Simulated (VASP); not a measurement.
OSZICAR of a VASP run on B33N31:

OSZICAR:
```
...
RMM:   7    -0.527710700340E+03    0.17021E+01   -0.37381E+01   322   0.122E+01    0.115E+01
RMM:   8    -0.527689617148E+03    0.21083E-01   -0.13727E+01   322   0.816E+00    0.523E+00
RMM:   9    -0.526774034667E+03    0.91558E+00   -0.25339E+00   322   0.403E+00    0.130E+00
RMM:  10    -0.526907079402E+03   -0.13304E+00   -0.20123E+00   325   0.288E+00    0.223E+00
RMM:  11    -0.526789293956E+03    0.11779E+00   -0.31733E-01   322   0.140E+00    0.707E-01
RMM:  12    -0.526787738845E+03    0.15551E-02   -0.59676E-02   322   0.561E-01    0.245E-01
RMM:  13    -0.526787982398E+03   -0.24355E-03   -0.13875E-02   325   0.248E-01    0.457E-02
RMM:  14    -0.526788334833E+03   -0.35243E-03   -0.40163E-03   325   0.132E-01    0.489E-02
RMM:  15    -0.526788414427E+03   -0.79594E-04   -0.68402E-04   321   0.577E-02    0.646E-02
RMM:  16    -0.526788292232E+03    0.12219E-03   -0.21446E-04   322   0.356E-02    0.174E-02
RMM:  17    -0.526788290294E+03    0.19384E-05   -0.55781E-05   289   0.166E-02
   1 F= -.52678829E+03 E0= -.52678829E+03  d E =-.526788E+03
       N       E                     dE             d eps       ncg     rms          rms(c)
DAV:   1    -0.524010778129E+03    0.27775E+01   -0.10039E+03   332   0.869E+01    0.133E+01
RMM:   2    -0.524783691493E+03   -0.77291E+00   -0.23918E+01   322   0.134E+01    0.396E+00
RMM:   3    -0.524590371612E+03    0.19332E+00   -0.33407E+00   322   0.476E+00    0.368E+00
RMM:   4    -0.524561765015E+03    0.28607E-01   -0.75868E-01   322   0.197E+00    0.155E+00
RMM:   5    -0.524567879975E+03   -0.61150E-02   -0.13863E-01   330   0.853E-01    0.549E-01
RMM:   6    -0.524568701770E+03   -0.82180E-03   -0.23448E-02   323   0.352E-01    0.932E-02
RMM:   7    -0.524569110341E+03   -0.40857E-03   -0.47361E-03   339   0.146E-01    0.668E-02
RMM:   8    -0.524569136282E+03   -0.25941E-04   -0.94878E-04   322   0.658E-02    0.243E-02
RMM:   9    -0.524569144240E+03   -0.79580E-05   -0.23334E-04   315   0.302E-02    0.127E-02
RMM:  10    -0.524569145656E+03   -0.14166E-05   -0.41976E-05   225   0.132E-02
   2 F= -.52456915E+03 E0= -.52456915E+03  d E =0.221914E+01
       N       E                     dE             d eps       ncg     rms          rms(c)
DAV:   1    -0.528208029448E+03   -0.36389E+01   -0.37788E+02   338   0.546E+01    0.566E+00
RMM:   2    -0.528340088862E+03   -0.13206E+00   -0.76548E+00   322   0.757E+00    0.238E+00
RMM:   3    -0.528246644418E+03    0.93444E-01   -0.12395E+00   322   0.283E+00    0.175E+00
RMM:   4    -0.528243221790E+03    0.34226E-02   -0.23267E-01   324   0.109E+00    0.801E-01
RMM:   5    -0.528244123075E+03   -0.90128E-03   -0.37910E-02   326   0.471E-01    0.269E-01
RMM:   6    -0.528244395770E+03   -0.27270E-03   -0.81406E-03   322   0.203E-01    0.525E-02
RMM:   7    -0.528244475666E+03   -0.79897E-04   -0.13086E-03   329   0.833E-02    0.429E-02
RMM:   8    -0.528244480498E+03   -0.48315E-05   -0.33526E-04   322   0.388E-02    0.173E-02
RMM:   9    -0.528244481580E+03   -0.10820E-05   -0.10897E-04   263   0.188E-02    0.735E-03
RMM:  10    -0.528244482519E+03   -0.93900E-06   -0.16760E-05   209   0.782E-03
   3 F= -.52824448E+03 E0= -.52824448E+03  d E =-.145619E+01
       N       E                     dE             d eps       ncg     rms          rms(c)
DAV:   1    -0.528285543557E+03   -0.41062E-01   -0.50698E+01   340   0.200E+01    0.174E+00
RMM:   2    -0.528328350396E+03   -0.42807E-01   -0.99983E-01   322   0.275E+00    0.884E-01
RMM:   3    -0.528323627393E+03    0.47230E-02   -0.15412E-01   322   0.998E-01    0.469E-01
RMM:   4    -0.528324437663E+03   -0.81027E-03   -0.31801E-02   328   0.387E-01    0.205E-01
RMM:   5    -0.528324553989E+03   -0.11633E-03   -0.36095E-03   323   0.153E-01    0.594E-02
RMM:   6    -0.528324638816E+03   -0.84827E-04   -0.94379E-04   330   0.635E-02    0.224E-02
RMM:   7    -0.528324647349E+03   -0.85339E-05   -0.17196E-04   313   0.277E-02    0.949E-03
RMM:   8    -0.528324650003E+03   -0.26534E-05   -0.39203E-05   229   0.115E-02
   4 F= -.52832465E+03 E0= -.52832465E+03  d E =-.801675E-01
       N       E                     dE             d eps       ncg     rms          rms(c)
DAV:   1    -0.528400680390E+03   -0.76033E-01   -0.87513E+00   372   0.827E+00    0.713E-01
RMM:   2    -0.528407995128E+03   -0.73147E-02   -0.17062E-01   322   0.113E+00    0.368E-01
RMM:   3    -0.528407163811E+03    0.83132E-03   -0.26428E-02   322   0.412E-01    0.190E-01
RMM:   4    -0.528407317094E+03   -0.15328E-03   -0.54779E-03   328   0.160E-01    0.822E-02
RMM:   5    -0.528407336257E+03   -0.19163E-04   -0.61656E-04   323   0.629E-02    0.227E-02
RMM:   6    -0.528407351339E+03   -0.15082E-04   -0.16138E-04   309   0.261E-02    0.871E-03
RMM:   7    -0.528407353059E+03   -0.17191E-05   -0.31129E-05   226   0.114E-02
   5 F= -.52840735E+03 E0= -.52840735E+03  d E =-.162871E+00
       N       E                     dE             d eps       ncg     rms          rms(c)
DAV:   1    -0.528433332997E+03   -0.25982E-01   -0.76610E+00   356   0.787E+00    0.592E-01
RMM:   2    -0.528439819696E+03   -0.64867E-02   -0.12734E-01   322   0.987E-01    0.311E-01
RMM:   3    -0.528439508352E+03    0.31134E-03   -0.18882E-02   322   0.355E-01    0.163E-01
RMM:   4    -0.528439599884E+03   -0.91532E-04   -0.42240E-03   328   0.141E-01    0.637E-02
RMM:   5    -0.528439638836E+03   -0.38952E-04   -0.58272E-04   330   0.549E-02    0.253E-02
RMM:   6    -0.528439647499E+03   -0.86634E-05   -0.11483E-04   287   0.221E-02    0.660E-03
RMM:   7    -0.528439648568E+03   -0.10691E-05   -0.17364E-05   211   0.874E-03
   6 F= -.52843965E+03 E0= -.52843965E+03  d E =-.322955E-01
       N       E                     dE             d eps       ncg     rms          rms(c)
DAV:   1    -0.528441028513E+03   -0.13810E-02   -0.24577E-01   372   0.141E+00    0.106E-01
RMM:   2    -0.528441231203E+03   -0.20269E-03   -0.40349E-03   322   0.176E-01    0.556E-02
RMM:   3    -0.528441221399E+03    0.98044E-05   -0.59687E-04   322   0.630E-02    0.293E-02
RMM:   4    -0.528441224385E+03   -0.29861E-05   -0.13072E-04   320   0.248E-02    0.115E-02
RMM:   5    -0.528441225813E+03   -0.14276E-05   -0.18805E-05   206   0.969E-03
   7 F= -.52844123E+03 E0= -.52844123E+03  d E =-.338728E-01
       N       E                     dE             d eps       ncg     rms          rms(c)
DAV:   1    -0.528447935127E+03   -0.67107E-02   -0.23085E+00   340   0.434E+00    0.297E-01
RMM:   2    -0.528449805594E+03   -0.18705E-02   -0.33969E-02   322   0.512E-01    0.158E-01
RMM:   3    -0.528449801761E+03    0.38328E-05   -0.55613E-03   326   0.187E-01    0.834E-02
RMM:   4    -0.528449828949E+03   -0.27188E-04   -0.10394E-03   329   0.709E-02    0.330E-02
RMM:   5    -0.528449840178E+03   -0.11229E-04   -0.16189E-04   314   0.282E-02    0.971E-03
RMM:   6    -0.528449842448E+03   -0.22700E-05   -0.27014E-05   215   0.107E-02
   8 F= -.52844984E+03 E0= -.52844984E+03  d E =-.861664E-02
       N       E                     dE             d eps       ncg     rms          rms(c)
DAV:   1    -0.528450084883E+03   -0.24470E-03   -0.55254E-02   372   0.671E-01    0.458E-02
RMM:   2    -0.528450127373E+03   -0.42490E-04   -0.79996E-04   322   0.784E-02    0.245E-02
RMM:   3    -0.528450126623E+03    0.74937E-06   -0.13094E-04   326   0.287E-02    0.128E-02
RMM:   4    -0.528450126986E+03   -0.36297E-06   -0.23293E-05   209   0.109E-02
   9 F= -.52845013E+03 E0= -.52845013E+03  d E =-.890117E-02
       N       E                     dE             d eps       ncg     rms          rms(c)
DAV:   1    -0.528452090623E+03   -0.19640E-02   -0.60468E-01   340   0.222E+00    0.151E-01
RMM:   2    -0.528452535673E+03   -0.44505E-03   -0.88245E-03   322   0.262E-01    0.811E-02
RMM:   3    -0.528452515643E+03    0.20030E-04   -0.15027E-03   325   0.968E-02    0.394E-02
RMM:   4    -0.528452529674E+03   -0.14032E-04   -0.29003E-04   327   0.369E-02    0.170E-02
RMM:   5    -0.528452532696E+03   -0.30218E-05   -0.47128E-05   237   0.150E-02
  10 F= -.52845253E+03 E0= -.52845253E+03  d E =-.240571E-02
       N       E                     dE             d eps       ncg     rms          rms(c)
DAV:   1    -0.528452559947E+03   -0.30273E-04   -0.72154E-03   372   0.243E-01    0.163E-02
RMM:   2    -0.528452564435E+03   -0.44880E-05   -0.10021E-04   321   0.279E-02    0.906E-03
RMM:   3    -0.528452563711E+03    0.72372E-06   -0.16028E-05   193   0.102E-02    0.437E-03
RMM:   4    -0.528452563781E+03   -0.70246E-07   -0.28185E-06   188   0.364E-03
  11 F= -.52845256E+03 E0= -.52845256E+03  d E =-.243679E-02
       N       E                     dE             d eps       ncg     rms          rms(c)
DAV:   1    -0.528452982620E+03   -0.41891E-03   -0.15482E-01   324   0.113E+00    0.843E-02
RMM:   2    -0.528453097856E+03   -0.11524E-03   -0.25206E-03   322   0.140E-01    0.433E-02
RMM:   3    -0.528453093783E+03    0.40722E-05   -0.42515E-04   324   0.516E-02    0.240E-02
RMM:   4    -0.528453096682E+03   -0.28983E-05   -0.85435E-05   287   0.199E-02
  12 F= -.52845310E+03 E0= -.52845310E+03  d E =-.532900E-03
       N       E                     dE             d eps       ncg     rms          rms(c)
DAV:   1    -0.528453155055E+03   -0.61272E-04   -0.10194E-02   364   0.291E-01    0.214E-02
RMM:   2    -0.528453162192E+03   -0.71374E-05   -0.16602E-04   322   0.359E-02    0.105E-02
RMM:   3    -0.528453161396E+03    0.79630E-06   -0.26136E-05   213   0.130E-02    0.597E-03
RMM:   4    -0.528453161383E+03    0.13122E-07   -0.45483E-06   186   0.480E-03
  13 F= -.52845316E+03 E0= -.52845316E+03  d E =-.597602E-03
```

Question: Which electronic solver shows in the log?

Answer: It is blocked Davidson (DAV) and then RMM-DIIS (RMM): after the first ionic step, each one opens with a single Davidson step and goes on with RMM-DIIS. The INCAR had ALGO = Fast.

Question: Can the final energy be trusted as converged?

Answer: The run converged. It stopped with EDIFF = 1E-5, NELM = 100, NSW = 60 and EDIFFG = -0.03 after 13 ionic steps (PBE GGA, plane waves, VASP's PBE PAW potentials (set 64)).  The cell is charged, with a uniform compensating background. The supercell is sampled at Γ alone, which is coarse: total energies, pressure and levels can be off, energies of defects by several tenths of an eV.

The cell is a supercell with a defect, built from BN (zinc blende): B_N, charge -2. The run is not spin-polarised, so no state with unpaired spins was tried.
